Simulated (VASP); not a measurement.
Write the native input for VASP 6.6.1 that does the following.

```
Task                   : single point
Functional             : PBE
Potentials or basis    : VASP PAW PBE potentials, release 64 (Si)
Cutoff                 : 500 eV
k mesh                 : 8 × 8 × 6
Occupations            : gaussian, width 0.02 eV
Spin                   : no spin polarisation
Dipole correction      : no
Further INCAR settings : ALGO = Normal; EDIFF = 1e-06; NBANDS = 16
```

The structure of Si lies in POSCAR:

```
Si
1.0
    3.8676348647      0.0000000000      0.0000000000
    0.0000000000      3.8676348647      0.0000000000
    0.0000000000      0.0000000000      5.4696616653
Si
4
Direct
    0.0000000000      0.0000000000      0.0000000000
    0.0000000000      0.5000000000      0.2500000000
    0.5000000000      0.5000000000      0.5000000000
    0.5000000000      1.0000000000      0.7500000000
```

These files were run (other wordings do the same):

INCAR

```
SYSTEM = Si
  PREC = Accurate
  ENCUT = 500
  EDIFF = 1E-6
  ISMEAR = 0
  SIGMA = 0.02
  LREAL = .False.
  LASPH = .True.
  NELM = 120
  ALGO = Normal
  ISIF = 2
  LWAVE = .False.
  LCHARG = .True.
  GGA = PE
  LELF = .True.
  LVHAR = .True.
  NBANDS = 16
  GGA_COMPAT = .False.
```

KPOINTS

```
Automatic mesh
0
Gamma
  8 8 6
  0 0 0
```

Potentials or basis: VASP PAW PBE potentials, release 64 (Si).

The run is started by

```console
$ cat potpaw_PBE.64/Si/POTCAR > POTCAR
$ mpirun -np 1 vasp_std > vasp.out
```

It gave:

```
Pressure               : 0.0 GPa
Band gap on the k mesh : 0.61 eV
```

Wall time 28 s on 1 thread of AMD EPYC 9R45 96-Core Processor (Zen 5), on a shared host, peak memory 0.17 GiB.
